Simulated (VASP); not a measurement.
## VASP 6.6.1 run: Li$_{2}$S

INCAR

```
SIGMA = 0.02
NSW = 0
ISYM = 1
ENCUT = 520
IBRION = -1
LWAVE = .FALSE.
LREAL = .FALSE.
NBANDS = 13
GGA = PE
ISIF = 2
LASPH = .TRUE.
ISMEAR = -1
NELM = 84
PREC = Accurate
EDIFF = 1E-7
LCHARG = .FALSE.
```

KPOINTS

```
KPOINTS created by Atomic Simulation Environment
0
Gamma
6 6 6
0 0 0
```

POSCAR

```
S  Li
 1.0000000000000000
    -0.0364000000000000    2.8296999999999999    2.8776000000000002
     2.7368999999999999    0.0971000000000000    2.7440000000000002
     2.8372000000000002    2.7965000000000000   -0.0032000000000000
 S   Li
   1   2
Cartesian
  5.5098228799999998  3.0130173800000000  2.8944015200000002
  1.4164843600000001  1.2428046399999999  1.5698376800000002
  4.0048150400000004  4.3874946599999998  3.9826351999999998
```

The recommended PBE PAW datasets give the neutral cell 12 valence electrons.

Command

```
mpirun -np 1 vasp_std
```

OSZICAR

```
N       E                     dE             d eps       ncg     rms          rms(c)
DAV:   1     0.484624268816E+02    0.48462E+02   -0.53562E+03  2912   0.910E+02
DAV:   2    -0.420840189337E+01   -0.52671E+02   -0.49923E+02  3598   0.195E+02
DAV:   3    -0.116818847455E+02   -0.74735E+01   -0.74178E+01  5636   0.486E+01
DAV:   4    -0.118270085745E+02   -0.14512E+00   -0.14508E+00  3628   0.986E+00
DAV:   5    -0.118301038053E+02   -0.30952E-02   -0.30951E-02  4731   0.120E+00    0.417E+00
DAV:   6    -0.114258744754E+02    0.40423E+00   -0.65108E-01  3512   0.337E+00    0.321E+00
DAV:   7    -0.113911391063E+02    0.34735E-01   -0.20050E-01  4130   0.211E+00    0.216E+00
DAV:   8    -0.114017547770E+02   -0.10616E-01   -0.37876E-02  3503   0.115E+00    0.946E-01
DAV:   9    -0.114006154461E+02    0.11393E-02   -0.27896E-03  3621   0.306E-01    0.306E-01
DAV:  10    -0.114009860137E+02   -0.37057E-03   -0.75892E-04  3607   0.150E-01    0.342E-02
DAV:  11    -0.114010098335E+02   -0.23820E-04   -0.45379E-05  4146   0.453E-02    0.150E-02
DAV:  12    -0.114010148493E+02   -0.50158E-05   -0.46157E-06  3747   0.146E-02    0.544E-03
DAV:  13    -0.114010160360E+02   -0.11867E-05   -0.16067E-06  3767   0.718E-03    0.426E-03
DAV:  14    -0.114010161663E+02   -0.13027E-06   -0.10751E-07  3904   0.211E-03    0.114E-03
DAV:  15    -0.114010161629E+02    0.34604E-08   -0.87152E-09  2186   0.837E-04
   1 F= -.11401016E+02 E0= -.11401016E+02  d E =-.160453E-13
```

From OUTCAR

```
k-points           NKPTS =    112   k-points in BZ     NKDIM =    112   number of bands    NBANDS=     13

   NELECT =      12.0000    total number of electrons

   dimension x,y,z NGX =    30 NGY =   30 NGZ =   30
   dimension x,y,z NGXF=    60 NGYF=   60 NGZF=   60

  energy-cutoff  :      520.00
  volume of cell :       43.57
      direct lattice vectors                 reciprocal lattice vectors
    -0.036400000  2.829700000  2.877600000    -0.176145369  0.178902767  0.169358892
     2.736900000  0.097100000  2.744000000     0.184921911 -0.187399701  0.186619436
     2.837200000  2.796500000 -0.003200000     0.171815710  0.183070034 -0.177849313

 k-points in reciprocal lattice and weights: KPOINTS created by Atomic Simulation Env
   0.00000000  0.00000000  0.00000000       0.005
   0.16666667  0.00000000 -0.00000000       0.009
   0.33333333  0.00000000 -0.00000000       0.009
   0.50000000  0.00000000 -0.00000000       0.005
   0.00000000  0.16666667 -0.00000000       0.009
   0.16666667  0.16666667  0.00000000       0.009
   0.33333333  0.16666667  0.00000000       0.009
   0.50000000  0.16666667 -0.00000000       0.009
   ...

 E-fermi :   2.5509

 k-point     1 :       0.0000    0.0000    0.0000
  band No.  band energies     occupation
      1     -42.2787      2.00000
      2     -42.1955      2.00000
      3      -9.3674      2.00000
      4       1.2672      2.00000
      5       1.7836      2.00000
      6       2.0209      2.00000
      7       6.0338      0.00000
      8       7.8417      0.00000
      9       8.1494      0.00000
     10       9.3511      0.00000
     11      12.9366      0.00000
     12      13.1837      0.00000
     13      13.8032      0.00000

 k-point     2 :       0.1667    0.0000   -0.0000
  band No.  band energies     occupation
      1     -42.2735      2.00000
      2     -42.2003      2.00000
      3      -9.2782      2.00000
      4       0.6175      2.00000
      5       1.3461      2.00000
      6       1.9261      2.00000
      7       6.8597      0.00000
      8       8.1619      0.00000
      9       8.5064      0.00000
     10       9.7664      0.00000
     11      11.8968      0.00000
     12      12.1547      0.00000
     13      14.5622      0.00000

 k-point     3 :       0.3333    0.0000   -0.0000
  band No.  band energies     occupation
      1     -42.2598      2.00000
      2     -42.2129      2.00000
      3      -9.0826      2.00000
      4      -0.6850      2.00000
      5       1.0651      2.00000
      6       1.7813      2.00000
      7       7.6910      0.00000
      8       8.0672      0.00000
      9       9.6713      0.00000
     10       9.9719      0.00000
     11      12.4202      0.00000
     12      12.7278      0.00000
     13      15.2574      0.00000

 k-point     4 :       0.5000    0.0000   -0.0000
  band No.  band energies     occupation
      1     -42.2487      2.00000
      2     -42.2235      2.00000
      3      -8.9746      2.00000
      4      -1.2304      2.00000
      5       0.9532      2.00000
      6       1.7195      2.00000
      7       7.8217      0.00000
      8       7.9910      0.00000
      9       9.7522      0.00000
     10      10.3830      0.00000
     11      14.2981      0.00000
     12      14.5209      0.00000
     13      14.9873      0.00000

 ...

  Total        2.2148280      2.3450727      2.1612976     -1.7669706     -1.2019174      1.7488679
  in kB       81.4526647     86.2425520     79.4840277    -64.9822325    -44.2017948     64.3164861
  external PRESSURE =      82.3930815 kB  Pullay stress =       0.0000000 kB

 POSITION                                       TOTAL-FORCE (eV/Angst)
 -----------------------------------------------------------------------------------
      5.50982      3.01302      2.89440         0.016059     -0.296470     -0.355457
      1.41648      1.24280      1.56984        -0.741589      1.172243     -0.997077
      4.00482      4.38749      3.98264         0.725530     -0.875773      1.352534
 -----------------------------------------------------------------------------------
    total drift:                               -0.000032      0.000221      0.000274

  FREE ENERGIE OF THE ION-ELECTRON SYSTEM (eV)
  ---------------------------------------------------
  free  energy   TOTEN  =       -11.4010161629 eV

  energy  without entropy=      -11.4010161629  energy(sigma->0) =      -11.40101616
```

It converged. Results: gap between bands v and c on the k mesh 3.06 eV; least direct gap on the k mesh 4.01 eV; pressure 8.2 GPa; largest force 1.77 eV/Å. Band v is the last that the valence electrons fill when counted band by band, and c is the next.

On sound settings PBE gives a gap of 3.06 eV on its mesh and a pressure of 8.2 GPa for the intended cell.

The run took about 73 s on one core of a shared host (Intel Xeon Platinum 8488C) and held 0.19 GiB at most.
